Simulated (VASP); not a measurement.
Method: PBEsol GGA, VASP's PBE PAW potentials (set 64) (plane waves; VASP 6.6.1).

VASP ran on this input.

**INCAR**
```
SYSTEM=Au2Ir2
PREC=Accurate; ENCUT=400; LREAL=F
LASPH=T
EDIFF=1E-6; NELM=100; ALGO=Normal
LMAXMIX=6
ISMEAR=1; SIGMA=0.1
GGA=PS
IBRION=2; NSW=60; ISIF=3
EDIFFG=-0.02
LWAVE=F; LCHARG=F
```

### KPOINTS
```
Automatic mesh
0
Gamma
6 6 12
0 0 0
```

**POSCAR**
```
Au2Ir2
1.0
  0.0028631732   3.9474446612   3.9461402159
  3.9507675475  -0.0004597131   3.9494630981
  1.9751539172   1.9751539172   0.0000000000
Ir Au
2 2
Cartesian
  0.0000000000   0.0000000000   0.0000000000
  1.9753837737  -0.0002298565   1.9747315490
  0.0014315866   1.9737223306   1.9730701079
  1.9768153604   1.9734924740   3.9478016570
```

POTCAR, in this order: Ir Au (PBE.64 set). Program: vasp_std.

Unless said otherwise, spin-orbit coupling is left out, though it shifts the bands of the heavy elements here.

Task: Predict the energy per atom (σ→0) and band gap (on the k-mesh).

Result: 
* **energy per atom (σ→0)**: -6.499 eV/atom
* **band gap (on the k-mesh)**: none (metal, semimetal or under 0.01 eV)

### OSZICAR
```
...
       N       E                     dE             d eps       ncg     rms          rms(c)
DAV:   1    -0.259979830060E+02   -0.15840E-02   -0.85030E-02  6520   0.202E+00    0.191E-01
DAV:   2    -0.259969922271E+02    0.99078E-03   -0.17408E-03  8520   0.374E-01    0.892E-02
DAV:   3    -0.259966738396E+02    0.31839E-03   -0.62083E-04  6784   0.176E-01    0.354E-02
DAV:   4    -0.259966671046E+02    0.67351E-05   -0.66236E-05  8464   0.761E-02    0.225E-02
DAV:   5    -0.259966649901E+02    0.21145E-05   -0.77658E-06  7000   0.318E-02    0.905E-03
DAV:   6    -0.259966650394E+02   -0.49288E-07   -0.79358E-07  3400   0.680E-03
   2 F= -.25996665E+02 E0= -.25996985E+02  d E =-.266892E-03
```

The structure was generated: Au2Ir2 was put into an ordered model structure (R-3m), which need not be its known phase. This run relaxes it. Symmetry was kept, so distortions that lower it aren't found. The start is the result of an earlier pass.
